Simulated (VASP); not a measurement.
# MoS2: the band gap up a ladder of functionals

Wanted: bands and gap of MoS2 from one functional after another. The levels: LDA, PBEsol, PBE, r2SCAN, TB-mBJ, BLYP, TPSS, HSE06, r2SCANh, r2SCAN-EpsX, PBE + SOC and TB-mBJ + SOC. The start is a cell from a database of measured crystal structures.

Method: LDA; plane waves and PAW (Mo_sv, S), in the first sound run; inputs show where later runs differ, in VASP 6.6.1.

The database entry behind the starting cell differs from later determinations by our own check (about 0.3 % long), so it need not match the best structure at ambient conditions.

## Step 1: The structure

The structure is hexagonal, space group P6_3/mmc (No. 194). The conventional cell has a = 3.169 Å, b = 3.169 Å, c = 12.324 Å, α = 90.00°, β = 90.00°, γ = 120.00°. Nearest to Mo lie 6 S at 2.41 Å. S has 3 Mo at 2.41 Å nearest. Farther neighbours and most contacts between anions are not listed.

As a file:

```cif
data_structure
_symmetry_space_group_name_H-M 'P 1'
_symmetry_Int_Tables_number 1
_cell_length_a 3.1690
_cell_length_b 3.1690
_cell_length_c 12.3240
_cell_angle_alpha 90.000
_cell_angle_beta 90.000
_cell_angle_gamma 120.000
_cell_volume 107.18
loop_
_atom_site_label
_atom_site_type_symbol
_atom_site_fract_x
_atom_site_fract_y
_atom_site_fract_z
_atom_site_occupancy
Mo1 Mo 0.33333 0.66667 0.25000 1
Mo2 Mo 0.66667 0.33333 0.75000 1
S3 S 0.33333 0.66667 0.62300 1
S4 S 0.66667 0.33333 0.12300 1
S5 S 0.33333 0.66667 0.87700 1
S6 S 0.66667 0.33333 0.37700 1
```

## Step 2: Bands with LDA, k 5×5×2

Levels along the symmetry lines show where the bands peak and cross; KPOINTS_OPT computes them in the converged potential. LDA, the lowest rung, knows the local density alone.

INCAR reads:

```
SYSTEM = MoS2
PREC = Accurate
ENCUT = 400
EDIFF = 1E-06
NELM = 100
ISMEAR = 0
SIGMA = 0.02
LREAL = .FALSE.
ALGO = Normal
GGA = CA
NBANDS = 42
LASPH = .TRUE.
LORBIT = 11
LWAVE = .FALSE.
LCHARG = .FALSE.
KPAR = 4
NCORE = 2
```

POSCAR reads:

```
MoS2
1.0
    3.1690000000      0.0000000000      0.0000000000
   -1.5845000000      2.7444345046      0.0000000000
    0.0000000000      0.0000000000     12.3240000000
Mo S
2 4
Direct
    0.3333333333      0.6666666667      0.2500000000
    0.6666666667      0.3333333333      0.7500000000
    0.3333333333      0.6666666667      0.6230000000
    0.6666666667      0.3333333333      0.1230000000
    0.3333333333      0.6666666667      0.8770000000
    0.6666666667      0.3333333333      0.3770000000
```

KPOINTS reads:

```
Automatic mesh
0
Gamma
5 5 2
0 0 0
```

KPOINTS_OPT reads:

```
Line mode
16
Line-mode
Reciprocal
  0.00000000   0.00000000   0.00000000 GAMMA
  0.50000000   0.00000000   0.00000000 M

  0.50000000   0.00000000   0.00000000 M
  0.33333333   0.33333333   0.00000000 K

  0.33333333   0.33333333   0.00000000 K
  0.00000000   0.00000000   0.00000000 GAMMA

  0.00000000   0.00000000   0.00000000 GAMMA
  0.00000000   0.00000000   0.50000000 A

  0.00000000   0.00000000   0.50000000 A
  0.50000000   0.00000000   0.50000000 L

  0.50000000   0.00000000   0.50000000 L
  0.33333333   0.33333333   0.50000000 H

  0.33333333   0.33333333   0.50000000 H
  0.00000000   0.00000000   0.50000000 A

  0.50000000   0.00000000   0.50000000 L
  0.50000000   0.00000000   0.00000000 M

  0.33333333   0.33333333   0.00000000 K
  0.33333333   0.33333333   0.50000000 H
```

PAW data sets: Mo_sv and S (PBE family, release 64).

Launch:

```
$ mpirun -np 8 vasp_std
```

Numbers of over 12 decimals in the logs are rounded to 6 here.

The log of the run:

```text
[banner, memory and clock lines left out]
running    8 mpi-ranks, on    1 nodes
 distrk:  each k-point on    2 cores,    4 groups
 distr:  one band on    2 cores,    1 groups

 POSCAR found type information on POSCAR MoS
 POSCAR found :  2 types and       6 ions
|                                                                             |
|               ----> ADVICE to this user running VASP <----                  |
|                                                                             |
|     You enforced a specific xc type in the INCAR file but a different       |
|     [... a line on the potential file left out ...]
|     I HOPE YOU KNOW WHAT YOU ARE DOING!                                     |
|                                                                             |

 LDA part: xc-table for (Slater(with rela. corr.)+CA(PZ))
 , standard interpolation
 POSCAR, INCAR and KPOINTS ok, starting setup
 FFT: planning ... GRIDC
 FFT: planning ... GRID_SOFT
 FFT: planning ... GRID
 WAVECAR not read
 entering main loop
       N       E                     dE             d eps       ncg     rms          rms(c)
DAV:   1     0.361972164897E+03    0.36197E+03   -0.24791E+04   920   0.955E+02
DAV:   2    -0.355656453301E+02   -0.39754E+03   -0.38188E+03  1026   0.291E+02
DAV:   3    -0.519792653122E+02   -0.16414E+02   -0.16189E+02  1006   0.560E+01
DAV:   4    -0.522065230583E+02   -0.22726E+00   -0.22691E+00  1056   0.697E+00
DAV:   5    -0.522101749346E+02   -0.36519E-02   -0.36509E-02  1020   0.871E-01    0.353E+01
DAV:   6    -0.498965916255E+02    0.23136E+01   -0.93643E+00   922   0.190E+01    0.113E+01
DAV:   7    -0.494788863813E+02    0.41771E+00   -0.44528E+00   870   0.125E+01    0.823E+00
DAV:   8    -0.490495794158E+02    0.42931E+00   -0.62991E-01   900   0.532E+00    0.254E+00
DAV:   9    -0.490537084715E+02   -0.41291E-02   -0.91941E-02  1030   0.126E+00    0.140E+00
DAV:  10    -0.490462731576E+02    0.74353E-02   -0.24071E-02   936   0.940E-01    0.280E-01
DAV:  11    -0.490463217622E+02   -0.48605E-04   -0.14435E-03   984   0.162E-01    0.137E-01
DAV:  12    -0.490461987998E+02    0.12296E-03   -0.20485E-04   970   0.737E-02    0.959E-02
DAV:  13    -0.490461840442E+02    0.14756E-04   -0.84556E-05   932   0.432E-02    0.213E-02
DAV:  14    -0.490461838548E+02    0.18946E-06   -0.68470E-06   918   0.116E-02
   1 F= -.49046184E+02 E0= -.49046184E+02  d E =-.627552E-78
 Start KPOINTS_OPT (optional k-point list driver)
k-point batch [1-10\144]
       N       E                     dE             ncg
DAV:   1    -0.603920716493E+03   -0.43769E+04      928
DAV:   2    -0.471756619335E+04   -0.41136E+04     1028
DAV:   3    -0.488392347996E+04   -0.16636E+03     1000
DAV:   4    -0.488640899139E+04   -0.24855E+01     1032
DAV:   5    -0.488645419980E+04   -0.45208E-01     1008
DAV:   6    -0.488645537540E+04   -0.11756E-02     1080
DAV:   7    -0.488645540693E+04   -0.31537E-04     1024
DAV:   8    -0.488645540785E+04   -0.92139E-06      792
[...]
k-point batch [141-144\144]
       N       E                     dE             ncg
DAV:   1     0.113472266491E+05   -0.81076E+04      368
DAV:   2     0.980376115635E+04   -0.15435E+04      394
DAV:   3     0.974172878826E+04   -0.62032E+02      420
DAV:   4     0.974097446387E+04   -0.75432E+00      384
DAV:   5     0.974096283148E+04   -0.11632E-01      384
DAV:   6     0.974096256122E+04   -0.27026E-03      408
DAV:   7     0.974096255558E+04   -0.56369E-05      384
DAV:   8     0.974096255545E+04   -0.13277E-06      272
```

Run time: 17 s. Hardware: 8 MPI ranks of Intel Xeon 6975P-C (Granite Rapids), shared host; peak memory 1.7 GiB.

Lines that name or quote the potential files are left out of all logs, and their timing lines are given in words.

Parts of OUTCAR (step 2):

```text
ion  position               nearest neighbor table
   1  0.333  0.667  0.250-   4 2.41   6 2.41   4 2.41   6 2.41   4 2.41   6 2.41
   2  0.667  0.333  0.750-   3 2.41   5 2.41   3 2.41   5 2.41   3 2.41   5 2.41
   3  0.333  0.667  0.623-   2 2.41   2 2.41   2 2.41
   4  0.667  0.333  0.123-   1 2.41   1 2.41   1 2.41
   5  0.333  0.667  0.877-   2 2.41   2 2.41   2 2.41
   6  0.667  0.333  0.377-   1 2.41   1 2.41   1 2.41

  LATTYP: Found a hexagonal cell.
 ALAT       =     3.1690000000
 C/A-ratio  =     3.8889239508

 Subroutine GETGRP returns: Found 24 space group operations
 (whereof 12 operations were pure point group operations)

The static configuration has the point symmetry D_3d.
 The point group associated with its full space group is D_6h.

 Found     10 irreducible k-points:

   k-points           NKPTS =     10   k-points in BZ     NKDIM =     10   number of bands    NBANDS=     42

   dimension x,y,z NGX =    24 NGY =   24 NGZ =   80
   dimension x,y,z NGXF=    48 NGYF=   48 NGZF=  160

   ENCUT  =  400.0 eV  29.40 Ry    5.42 a.u.   5.17  5.17 20.10*2*pi/ulx,y,z

   NELECT =      52.0000    total number of electrons

 k-points in reciprocal lattice and weights: Automatic mesh
   0.00000000  0.00000000  0.00000000       0.020
   0.20000000 -0.00000000  0.00000000       0.120
   0.40000000 -0.00000000  0.00000000       0.120
   0.20000000  0.20000000  0.00000000       0.120
   0.40000000  0.20000000  0.00000000       0.120
   0.00000000  0.00000000  0.50000000       0.020
   0.20000000 -0.00000000  0.50000000       0.120
   0.40000000 -0.00000000  0.50000000       0.120
   0.20000000  0.20000000  0.50000000       0.120
   0.40000000  0.20000000  0.50000000       0.120

 average (electrostatic) potential at core
       1 -74.5142       2 -74.5142       3 -84.4606       4 -84.4606       5 -84.4606
       6 -84.4606

 E-fermi :   7.5459

 k-point     1 :       0.0000    0.0000    0.0000
  band No.  band energies     occupation
    ...
     22       5.1485      2.00000
     23       5.1485      2.00000
     24       6.0807      2.00000
     25       6.1232      2.00000
     26       7.2839      2.00000
     27       9.3768      0.00000
     28       9.3768      0.00000
     29       9.4053      0.00000
     30       9.4053      0.00000
     31       9.5527      0.00000
    ...

 k-point     2 :       0.2000   -0.0000    0.0000
  band No.  band energies     occupation
    ...
     22       4.6075      2.00000
     23       5.1468      2.00000
     24       5.9850      2.00000
     25       5.9870      2.00000
     26       6.2245      2.00000
     27       8.5552      0.00000
     28       9.0140      0.00000
     29       9.1506      0.00000
     30       9.2429      0.00000
     31       9.3136      0.00000
    ...

 k-point     3 :       0.4000   -0.0000    0.0000
  band No.  band energies     occupation
    ...
     22       4.9914      2.00000
     23       5.4450      2.00000
     24       5.5624      2.00000
     25       5.6139      2.00000
     26       5.8524      2.00000
     27       8.7891      0.00000
     28       8.8878      0.00000
     29       8.9375      0.00000
     30       9.4468      0.00000
     31       9.9299      0.00000
    ...

  Total       -3.7175190     -3.7175190     -3.3466294      0.0000000     -0.0000000      0.0000000
  in kB      -55.5695631    -55.5695631    -50.0254967      0.0000000     -0.0000000      0.0000000
  external PRESSURE =     -53.7215410 kB  Pullay stress =       0.0000000 kB

  energy-cutoff  :      400.00
  volume of cell :      107.18
      direct lattice vectors                 reciprocal lattice vectors
     3.169000000  0.000000000  0.000000000     0.315556958  0.182186895  0.000000000
    -1.584500000  2.744434505  0.000000000     0.000000000  0.364373789  0.000000000
     0.000000000  0.000000000 12.324000000     0.000000000  0.000000000  0.081142486

 POSITION                                       TOTAL-FORCE (eV/Angst)
 -----------------------------------------------------------------------------------
     -0.00000      1.82962      3.08100        -0.000000     -0.000000     -0.000000
      1.58450      0.91481      9.24300         0.000000      0.000000     -0.000000
     -0.00000      1.82962      7.67785         0.000000     -0.000000      0.409984
      1.58450      0.91481      1.51585        -0.000000      0.000000      0.409984
     -0.00000      1.82962     10.80815         0.000000      0.000000     -0.409984
      1.58450      0.91481      4.64615        -0.000000      0.000000     -0.409984
 -----------------------------------------------------------------------------------
    total drift:                               -0.000000      0.000000     -0.000000

  FREE ENERGIE OF THE ION-ELECTRON SYSTEM (eV)
  ---------------------------------------------------
  free  energy   TOTEN  =       -49.0461838548 eV

  energy  without entropy=      -49.0461838548  energy(sigma->0) =      -49.04618385

 total charge
# of ion       s       p       d       tot
------------------------------------------
    1        2.294   6.221   3.975  12.490
    2        2.294   6.221   3.975  12.490
    3        1.354   2.305   0.000   3.659
    4        1.354   2.305   0.000   3.659
    5        1.354   2.305   0.000   3.659
    6        1.354   2.305   0.000   3.659
--------------------------------------------------
tot         10.003  21.662   7.951  39.616

[... 3 further parts left out ...]
```

Spin-orbit coupling is off here; it would split degenerate levels. The PAW data sets were made with PBE, though LDA sets exist; this is a small mismatch. At this level the cell is under a tension of 5.4 GPa, so at these settings it is away from equilibrium.

This step gave:

```
SCF cycles                        : 14
electrons                         : 52
bands                             : 42
irreducible k-points              : 10
symmetry operations               : 24
free energy (TOTEN)               : -49.05 eV
Fermi energy                      : 7.546 eV
pressure                          : -5.372 GPa
metallic                          : no
least gap on mesh and path        : 0.8089 eV
least direct gap on mesh and path : 1.657 eV
valence top at k                  : 0, 0, 0
conduction bottom at k            : 0.1778, 0.1778, 0
least direct gap at k             : 0.3333, 0.3333, 0
```

Electronic bands along the path, in eV, zero at the valence-band top; v1 is the highest filled band, c1 the lowest empty one:

```
          point     v4     v3     v2     v1    c1    c2    c3    c4
              Γ  -2.14  -1.20  -1.16   0.00  2.09  2.09  2.12  2.12
0.47 of the way  -2.25  -1.49  -1.43  -1.30  1.17  1.63  1.85  1.96
              M  -1.71  -1.51  -1.42  -1.29  1.58  1.62  1.96  2.24
0.47 of the way  -2.77  -2.32  -1.13  -0.94  1.45  1.58  2.21  2.42
              K  -2.68  -2.68  -0.81  -0.63  1.03  1.03  1.75  2.81
0.47 of the way  -1.80  -1.69  -1.51  -1.49  0.81  1.62  1.73  1.78
              Γ  -2.14  -1.20  -1.16   0.00  2.09  2.09  2.12  2.12
0.53 of the way  -2.14  -1.91  -0.61  -0.07  2.09  2.09  2.11  2.11
              A  -2.16  -2.16  -0.27  -0.27  2.10  2.10  2.10  2.10
0.53 of the way  -2.12  -2.12  -1.48  -1.48  1.52  1.52  1.64  1.64
              L  -1.61  -1.61  -1.34  -1.34  1.60  1.60  2.11  2.11
0.47 of the way  -2.58  -2.58  -1.03  -1.03  1.52  1.52  2.27  2.27
              H  -2.86  -2.86  -0.73  -0.73  1.03  1.03  2.24  2.24
0.53 of the way  -1.69  -1.69  -1.44  -1.44  1.20  1.20  1.78  1.78
              A  -2.16  -2.16  -0.27  -0.27  2.10  2.10  2.10  2.10
      jump to L  -1.61  -1.61  -1.34  -1.34  1.60  1.60  2.11  2.11
0.47 of the way  -1.68  -1.54  -1.39  -1.31  1.58  1.62  2.01  2.20
              M  -1.71  -1.51  -1.42  -1.29  1.58  1.62  1.96  2.24
      jump to K  -2.68  -2.68  -0.81  -0.63  1.03  1.03  1.75  2.81
0.47 of the way  -2.75  -2.75  -0.79  -0.66  1.03  1.03  1.87  2.67
              H  -2.86  -2.86  -0.73  -0.73  1.03  1.03  2.24  2.24
```

Of the projections kept (Mo, S), the largest for each band there; the rest of the weight can lie on other orbitals:

```
point       v4       v3       v2       v1       c1       c2       c3       c4
    Γ  Mo 0.63  Mo 0.86   S 0.95  Mo 0.70  Mo 0.50  Mo 0.50   S 0.52   S 0.52
    M   S 0.84   S 0.82  Mo 0.64  Mo 0.73  Mo 0.97  Mo 0.96  Mo 0.92  Mo 0.90
    K   S 0.66   S 0.66  Mo 0.86  Mo 0.83  Mo 0.92  Mo 0.92  Mo 0.82  Mo 0.80
    Γ  Mo 0.63  Mo 0.86   S 0.95  Mo 0.70  Mo 0.50  Mo 0.50   S 0.52   S 0.52
    A  Mo 0.63  Mo 0.63  Mo 0.64  Mo 0.64   S 0.51   S 0.51   S 0.51   S 0.51
    L   S 0.83   S 0.83  Mo 0.68  Mo 0.68  Mo 0.96  Mo 0.96  Mo 0.91  Mo 0.91
```

Force by atom:

```
atom  x (eV/Å)  y (eV/Å)  z (eV/Å)   size
 Mo1     0.000     0.000     0.000  0.000
 Mo2     0.000     0.000     0.000  0.000
  S3     0.000     0.000     0.410  0.410
  S4     0.000     0.000     0.410  0.410
  S5     0.000     0.000    -0.410  0.410
  S6     0.000     0.000    -0.410  0.410
```

The gap is 0.81 eV, indirect, from Γ to a point between the labelled ones.

(Part 1 of 8 ends here.)

[Lines on the potential files, build, host, timing and source positions are cut from VASP's logs without a mark.]

[Logs are printed without paths, hosts, clocks, repeated set-up lines and the standing remarks that a program may print on its own settings, such as how far it seeks lower states.]

[Hosts, paths, dates, database ids (printed as entryN), source tags and the programs' standing remarks are cut or masked in the printed files.]

[A measured line is paired with the nearest computed mode of its activity, which favours agreement.]

[In band tables of VASP the shares of atoms and orbitals are scaled to a sum of 1 inside the atoms' spheres.]
